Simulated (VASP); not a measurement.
SrIF (space group P4/nmm): computed properties

All values below come from r2SCAN meta-GGA, VASP's PBE PAW potentials (set 64) (plane waves; VASP).

```json
{
 "space_group": "P4/nmm (129)",
 "cell": "a = b = 4.2660 Å, c = 9.0090 Å, α = β = γ = 90.00°",
 "volume_per_atom": "27.33 Å³/atom",
 "band gap (over mesh and band path)": "5.07 eV",
 "smallest direct gap (over mesh and band path)": "5.07 eV",
 "band_edge_character": "direct, Γ to Γ",
 "density": "4.73 g/cm³"
}
```

```xyz
6
Lattice="4.2660 0.0000 0.0000 0.0000 4.2660 0.0000 0.0000 0.0000 9.0090" Properties=species:S:1:pos:R:3 pbc="T T T"
Sr     2.1330     0.0000     1.3350
Sr     0.0000     2.1330     7.6740
I      2.1330     0.0000     6.0626
I      0.0000     2.1330     2.9464
F      2.1330     2.1330     0.0000
F      0.0000     0.0000     0.0000
```

Unless said otherwise, spin-orbit coupling is left out, though it shifts the bands of the heavy elements here.

The structure comes from a computed database's SrIF entry (P4/nmm); how it stands against other phases isn't given here. It was relaxed first. Symmetry was kept, so distortions that lower it aren't found.
